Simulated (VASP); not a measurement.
# Mg (P1) in VASP: single point with PBE

Aim: the single point of Mg with PBE.

Everything below comes from runs of VASP 6.6.1. Logs are shortened: lines on timing, memory, paths and dates and some standing lists are left out, and cuts for length are marked.

### 1 The cell of the first run

The typed cell holds 36 atoms: a = 9.627 Å, b = 9.627 Å, c = 10.422 Å, α = 90.00°, β = 90.00°, γ = 120.00°.

### 2 Single point, PBE

The input, INCAR:

```
PREC = Accurate
ENCUT = 520
EDIFF = 1E-6
ISMEAR = 1
SIGMA = 0.15
LREAL = Auto
LASPH = True
NELM = 80
ALGO = Normal
ISIF = 2
LWAVE = False
LCHARG = False
GGA = PE
NBANDS = 60
```

The input, KPOINTS:

```
regular mesh
0
Gamma
  2 2 2
```

The input, POSCAR:

```
Mg
1.0
    9.6270000000      0.0000000000      0.0000000000
   -4.8135000000      8.3372300000      0.0000000000
    0.0000000000      0.0000000000     10.4220000000
Mg
36
Direct
    0.9995000000      0.9910700000      0.9968500000
    0.1178600000      0.2234400000      0.2490400000
    0.0099400000      0.0047200000      0.4993500000
    0.1120100000      0.2210600000      0.7463400000
    0.9936600000      0.3384400000      0.0047500000
    0.1068500000      0.5609400000      0.2477600000
    0.9989800000      0.3339300000      0.4982000000
    0.1005500000      0.5580300000      0.7496500000
    0.0015600000      0.6647500000      0.9955300000
    0.1093100000      0.8831800000      0.2483100000
    0.9896500000      0.6631600000      0.5042700000
    0.1104300000      0.8898700000      0.7472200000
    0.3388200000      0.0071400000      0.0013400000
    0.4457900000      0.2177200000      0.2484200000
    0.3236800000      0.9873700000      0.4975300000
    0.4441600000      0.2246900000      0.7540400000
    0.3412900000      0.3305000000      0.9957300000
    0.4478400000      0.5604600000      0.2463500000
    0.3383100000      0.3371500000      0.5033100000
    0.4386800000      0.5472100000      0.7462600000
    0.3385100000      0.6591400000      0.0031600000
    0.4476800000      0.8986400000      0.2494200000
    0.3285300000      0.6641800000      0.5017600000
    0.4436800000      0.8867100000      0.7482400000
    0.6682000000      0.0022900000      0.0055200000
    0.7791000000      0.2284100000      0.2514000000
    0.6666500000      0.0003600000      0.5034800000
    0.7795300000      0.2256700000      0.7534700000
    0.6551700000      0.3312900000      0.0102800000
    0.7778100000      0.5556200000      0.2401100000
    0.6543200000      0.3139100000      0.5047200000
    0.7826500000      0.5575500000      0.7529500000
    0.6734000000      0.6689800000      0.0009300000
    0.7854300000      0.8945400000      0.2564100000
    0.6652400000      0.6696800000      0.4940400000
    0.7781100000      0.8856600000      0.7549400000
```

Potentials or basis: VASP PAW PBE potentials, release 64 (Mg).

Launch:

```sh
$ cat potpaw_PBE.64/Mg/POTCAR > POTCAR
$ mpirun -np 1 vasp_std > vasp.out
```

OUTCAR:

```text
PREC = Accurate
   ENCUT = 520
   EDIFF = 1E-6
   ISMEAR = 1
   LREAL = Auto
   LASPH = True
   NELM = 80
   ISIF = 2
   GGA = PE

 ion  position               nearest neighbor table
   1  0.999  0.991  0.997-  33 3.12  36 3.13  12 3.15   9 3.15  10 3.19  13 3.19   4 3.24  34 3.24
                            25 3.25   2 3.27  17 3.28   5 3.37
   2  0.118  0.223  0.249-   3 3.18  34 3.18  14 3.18  18 3.21   7 3.23  19 3.23  17 3.23   5 3.23
                            10 3.24   1 3.27  26 3.29   6 3.30
   3  0.010  0.005  0.499-  15 3.11   4 3.14  12 3.15  34 3.15  19 3.18   2 3.18  11 3.20  10 3.20
                             7 3.22  35 3.27  27 3.28  36 3.29
   4  0.112  0.221  0.746-  20 3.14   3 3.14  19 3.16  12 3.18  16 3.18   7 3.20  36 3.22  28 3.22
                            17 3.23   1 3.24   8 3.30   5 3.33
   5  0.994  0.338  0.005-   9 3.11  26 3.13   6 3.14  28 3.17  25 3.19  21 3.21  29 3.23   8 3.23
                             2 3.23   4 3.33   1 3.37  17 3.39
   6  0.107  0.561  0.248-  10 3.09   5 3.14  30 3.14   9 3.15  26 3.18  21 3.20   7 3.22  23 3.23
                            11 3.24  22 3.27  18 3.29   2 3.30
   7  0.999  0.334  0.498-  26 3.16  23 3.18   4 3.20  27 3.21  11 3.22   8 3.22   3 3.22   6 3.22
                             2 3.23  31 3.23  28 3.23  19 3.25
   8  0.101  0.558  0.750-  32 3.06   9 3.08  11 3.13  28 3.15  12 3.15  23 3.21   7 3.22   5 3.23
                            24 3.24   4 3.30  21 3.31  20 3.31
   9  0.002  0.665  0.996-   8 3.08   5 3.11  32 3.12   1 3.15   6 3.15  30 3.16  33 3.18  12 3.20
[... 41 lines left out ...]
  30  0.778  0.556  0.240-  29 3.04  33 3.08   6 3.14  26 3.16   9 3.16  10 3.17  18 3.20  14 3.23
                            34 3.23  35 3.25  11 3.27  31 3.42
  31  0.654  0.314  0.505-  27 3.08  16 3.14  28 3.15  19 3.16  15 3.16  26 3.17  14 3.19   7 3.23
                            32 3.29  11 3.30  35 3.38  30 3.42
  32  0.783  0.558  0.753-   8 3.06  11 3.11   9 3.12  33 3.17  12 3.18  28 3.18  36 3.18  16 3.23
                            20 3.26  29 3.28  31 3.29  35 3.31
  33  0.673  0.669  0.001-  30 3.08   1 3.12  36 3.14  29 3.17  32 3.17  18 3.17  21 3.18   9 3.18
                            17 3.23  25 3.23  34 3.26  20 3.30
  34  0.785  0.895  0.256-  35 3.11   3 3.15  10 3.18   2 3.18  27 3.18  25 3.22  30 3.23  18 3.23
                             1 3.24  26 3.25  33 3.26  22 3.27
  35  0.665  0.670  0.494-  34 3.11  18 3.15  11 3.16  19 3.18  27 3.18  23 3.22  20 3.24  30 3.25
                            36 3.26   3 3.27  32 3.31  31 3.38
  36  0.778  0.886  0.755-   1 3.13  33 3.14  12 3.18  32 3.18   4 3.22  25 3.22  24 3.23  27 3.23
                            35 3.26  20 3.26  28 3.27   3 3.29

  LATTYP: Found a hexagonal cell.
 ALAT       =     9.6270000000
 C/A-ratio  =     1.0825802431

  Lattice vectors:

 A1 = (   9.6270000000,   0.0000000000,   0.0000000000)
 A2 = (  -4.8135000000,   8.3372300000,   0.0000000000)
 A3 = (   0.0000000000,   0.0000000000,  10.4220000000)

Analysis of symmetry for initial positions (statically):
=====================================================================
 Subroutine PRICEL returns:
 Original cell was already a primitive cell.

 Routine SETGRP: Setting up the symmetry group for a
 hexagonal supercell.

 Subroutine GETGRP returns: Found  1 space group operations
 (whereof  1 operations were pure point group operations)
 out of a pool of 24 trial point group operations.

The static configuration has the point symmetry C_1 .

Analysis of symmetry for dynamics (positions and initial velocities):
=====================================================================
 Subroutine PRICEL returns:
 Original cell was already a primitive cell.

 Routine SETGRP: Setting up the symmetry group for a
 hexagonal supercell.

 Subroutine GETGRP returns: Found  1 space group operations
 (whereof  1 operations were pure point group operations)
 out of a pool of 24 trial point group operations.

The dynamic configuration has the point symmetry C_1 .

 Subroutine INISYM returns: Found  1 space group operations
 (whereof  1 operations are pure point group operations),
 and found     1 'primitive' translations

----------------------------------------------------------------------------------------

                                     Primitive cell

  volume of cell :     836.4959

  direct lattice vectors                    reciprocal lattice vectors
     9.627000000  0.000000000  0.000000000     0.103874520  0.059971957  0.000000000
    -4.813500000  8.337230000  0.000000000     0.000000000  0.119943914  0.000000000
     0.000000000  0.000000000 10.422000000     0.000000000  0.000000000  0.095950873

  length of vectors
     9.627000000  9.627002977 10.422000000     0.119943951  0.119943914  0.095950873

  position of ions in fractional coordinates (direct lattice)
     0.999500000  0.991070000  0.996850000
     0.117860000  0.223440000  0.249040000
     0.009940000  0.004720000  0.499350000
[... 89 lines left out ...]
     0.059971976  0.059971957  0.047975437

  Shift w.r.t. Gamma in fractional coordinates (k-lattice)
     0.000000000  0.000000000  0.000000000

 Subroutine IBZKPT returns following result:
 ===========================================

 Found      8 irreducible k-points:

 Following reciprocal coordinates:
            Coordinates               Weight
  0.000000  0.000000  0.000000      1.000000
  0.500000  0.000000  0.000000      1.000000
  0.000000  0.500000  0.000000      1.000000
  0.500000  0.500000  0.000000      1.000000
  0.000000  0.000000  0.500000      1.000000
  0.500000  0.000000  0.500000      1.000000
  0.000000  0.500000  0.500000      1.000000
  0.500000  0.500000  0.500000      1.000000
   k-points           NKPTS =      8   k-points in BZ     NKDIM =      8   number of bands    NBANDS=     60
   number of dos      NEDOS =    301   number of ions     NIONS =     36
   total plane-waves  NPLWV = 414720
   dimension x,y,z NGX =    72 NGY =   72 NGZ =   80
   dimension x,y,z NGXF=   144 NGYF=  144 NGZF=  160
   ions per type =              36
   NGX,Y,Z   is equivalent  to a cutoff of  12.43, 12.43, 12.76 a.u.
   NGXF,Y,Z  is equivalent  to a cutoff of  24.87, 24.87, 25.52 a.u.
 SYSTEM =  unknown system
   PREC   = accura    normal or accurate (medium, high low for compatibility)
   ISTART =      0    job   : 0-new  1-cont  2-samecut
   ICHARG =      2    charge: 1-file 2-atom 10-const
   ISPIN  =      1    spin polarized calculation?
   LNONCOLLINEAR =      F non collinear calculations
   LSORBIT =      F    spin-orbit coupling
   LASPH  =      T    aspherical Exc in radial PAW
   ENCUT  =  520.0 eV  38.22 Ry    6.18 a.u.  17.90 17.90 19.38*2*pi/ulx,y,z
   NELM   =     80;   NELMIN=  2; NELMDL= -5     # of ELM steps
   EDIFF  = 0.1E-05   stopping-criterion for ELM
   LREAL  =      T    real-space projection
   EDIFFG = 0.1E-04   stopping-criterion for IOM
   NSW    =      0    number of steps for IOM
   IBRION =     -1    ionic relax: 0-MD 1-quasi-New 2-CG
   NFREE  =      0    steps in history (QN), initial steepest desc. (CG)
   ISIF   =      2    stress and relaxation
   ISYM   =      2    0-nonsym 1-usesym 2-fastsym
   POTIM  = 0.5000    time-step for ionic-motion
   TEBEG  =    0.0;   TEEND  =   0.0 temperature during run
   PSTRESS=    0.0 pullay stress
   NELECT =      72.0000    total number of electrons
   NUPDOWN=      -1.0000    fix difference up-down
   EMIN   =  10.00;   EMAX   =-10.00  energy-range for DOS
   EFERMI =   0.00;   METHOD = LEGACY
   ISMEAR =     1;   SIGMA  =   0.15  broadening in eV -4-tet -1-fermi 0-gaus
   EFERMI_NEDOS =   21; number of points for ismear=-14 and -15
   IALGO  =     38    algorithm
   IMIX   =      4    mixing-type and parameters
     AMIX     =   0.40;   BMIX     =  1.00
     AMIX_MAG =   1.60;   BMIX_MAG =  1.00
  volume/ion in A,a.u.               =      23.24       156.80
  Fermi-wavevector in a.u.,A,eV,Ry     =   0.722821  1.365935  7.108648  0.522471
  Thomas-Fermi vector in A             =   1.812882
   LORBIT       =      0    0 simple, 1 ext, 2 COOP (PROOUT), +10 PAW based schemes
   GGA     = PE    functional components
   LHFCALC =     F    Hartree Fock is set to
   AEXX    =    0.0000 exact exchange contribution
   IVDW    =     0    specifies the selected vdW correction
   LEPSILON=     F    determine dielectric tensor
   LRPA    =     F    only Hartree local field effects (RPA)
 non-spin polarized calculation
 Methfessel and Paxton  Order N= 1 SIGMA  =   0.15
  energy-cutoff  :      520.00
  volume of cell :      836.50
 maximum number of plane-waves:     22557
 NGX is ok and might be reduce to    72
   NGX = 35   NGY = 35   NGZ = 39

 number of electron      72.0000000 magnetization

 Free energy of the ion-electron system (eV)
  ---------------------------------------------------
  ext. energy  EPLUGINS =         0.00000000
  ---------------------------------------------------
  free energy    TOTEN  =       -52.73991359 eV

  energy without entropy =      -52.72802921  energy(sigma->0) =      -52.73595213

 E-fermi :   2.4250     XC(G=0):  -8.4522

 val. band max:        2.4248557933   @ k =   0.5000   0.5000   0.0000
 cond. band min:       2.4339575238   @ k =   0.5000   0.0000   0.0000
 fundamental gap:      0.0091017305
 Fermi energy:         2.4250195237

 k-point     1 :       0.0000    0.0000    0.0000
  band No.  band energies     occupation
      1      -4.3148      2.00000
      2      -2.9672      2.00000
      3      -2.9095      2.00000
      4      -2.2518      2.00000
      5      -2.2010      2.00000
      6      -2.1748      2.00000
[... 397 lines left out ...]
     47       3.4742     -0.00000
     48       3.4798     -0.00000
 [bands above 48 left out]

------------------------ aborting loop because EDIFF is reached ----------------------------------------

  FORCE on cell =-STRESS in cart. coord.  units (eV):
  Direction    XX          YY          ZZ          XY          YZ          ZX
  --------------------------------------------------------------------------------------
  -------------------------------------------------------------------------------------
  Total       -1.8875251     -2.6792746     -1.5632180     -0.1045720     -0.0138278      0.0207208
  in kB       -3.6152597     -5.1317323     -2.9940999     -0.2002913     -0.0264849      0.0396874
  external PRESSURE =      -3.9136973 kB  Pullay stress =       0.0000000 kB

 VOLUME and BASIS-vectors are now :
 -----------------------------------------------------------------------------
  energy-cutoff  :      520.00
  volume of cell :      836.50
      direct lattice vectors                 reciprocal lattice vectors
     9.627000000  0.000000000  0.000000000     0.103874520  0.059971957  0.000000000
    -4.813500000  8.337230000  0.000000000     0.000000000  0.119943914  0.000000000
     0.000000000  0.000000000 10.422000000     0.000000000  0.000000000  0.095950873

 POSITION                                       TOTAL-FORCE (eV/Angst)
 -----------------------------------------------------------------------------------
      4.85167      8.26278     10.38917        -0.052449      0.231994      0.060448
      0.05911      1.86287      2.59549        -0.077763      0.047453     -0.034518
      0.07297      0.03935      5.20423        -0.161086     -0.070744     -0.052927
      0.01425      1.84303      7.77836        -0.116690      0.032286      0.178463
      7.93688      2.82165      0.04950         0.225875     -0.125073     -0.110200
     -1.67144      4.67669      2.58215         0.202462     -0.054342      0.084679
[... 28 lines left out ...]
      3.18076      5.58328      5.14888         0.088224     -0.106185      0.123510
      3.22774      7.38395      7.86798        -0.098582      0.044571     -0.084800
 -----------------------------------------------------------------------------------
    total drift:                               -0.000756     -0.001872     -0.003925

  FREE ENERGIE OF THE ION-ELECTRON SYSTEM (eV)
  ---------------------------------------------------
  free  energy   TOTEN  =       -52.7399135868 eV

  energy  without entropy=      -52.7280292050  energy(sigma->0) =      -52.73595213
```

It took 11 min on 1 thread of AMD EPYC 7R13 (Zen 3), shared host; peak memory 0.84 GiB.

Results:

* Free energy: -52.7399 eV
* Pressure: -0.4 GPa
* Largest force: 0.452 eV/Å
* Band gap on the k mesh: zero (bands 36 and 37 overlap by 0.56 eV)

Forces in eV/Å, atoms in the order of the input:
```
Mg  -0.052  0.232  0.060
Mg  -0.078  0.047 -0.035
Mg  -0.161 -0.071 -0.053
Mg  -0.117  0.032  0.178
Mg   0.226 -0.125 -0.110
Mg   0.202 -0.054  0.085
Mg  -0.001 -0.016  0.017
Mg   0.343 -0.053  0.011
Mg   0.037  0.100  0.084
Mg  -0.048  0.102  0.020
Mg   0.021 -0.051 -0.208
Mg   0.066  0.019  0.117
Mg  -0.030 -0.294 -0.103
Mg  -0.187  0.107  0.209
Mg   0.049  0.166  0.053
Mg   0.105 -0.129 -0.131
Mg  -0.346  0.049  0.136
Mg   0.000 -0.080  0.107
Mg   0.007 -0.081 -0.195
Mg   0.035  0.220  0.100
Mg  -0.204  0.138 -0.134
Mg   0.094 -0.223  0.033
Mg   0.033  0.003 -0.092
Mg   0.010  0.033  0.136
Mg   0.043 -0.041 -0.127
Mg   0.086 -0.080  0.063
Mg   0.052 -0.050 -0.033
Mg  -0.034 -0.120  0.036
Mg   0.339  0.041 -0.296
Mg  -0.039  0.025  0.354
Mg   0.007  0.344 -0.050
Mg  -0.240 -0.119 -0.088
Mg  -0.143  0.007 -0.072
Mg  -0.067 -0.019 -0.109
Mg   0.088 -0.106  0.124
Mg  -0.099  0.045 -0.085
```

Levels at points of the mesh, in eV from the Fermi level:
```csv
k point,band 34,band 35,band 36,band 37,band 38,band 39
"(0.00, 0.00, 0.00)",0.39,0.43,0.45,0.48,0.51,0.54
"(0.50, 0.00, 0.00)",-0.30,-0.06,-0.03,0.01,0.03,0.03
"(0.00, 0.50, 0.00)",-0.31,-0.06,-0.02,0.00,0.02,0.04
"(0.50, 0.50, 0.00)",-0.30,-0.06,-0.05,0.00,0.01,0.05
"(0.00, 0.00, 0.50)",-0.15,-0.15,-0.12,-0.11,-0.09,-0.09
"(0.50, 0.00, 0.50)",-0.19,-0.16,-0.15,0.54,0.56,0.58
"(0.00, 0.50, 0.50)",-0.18,-0.16,-0.14,0.55,0.57,0.58
"(0.50, 0.50, 0.50)",-0.16,-0.16,-0.14,0.52,0.55,0.58
```

Caveat: the k points lie up to 0.38 Å⁻¹ apart, too coarse for converged energies and pressures of a metal.
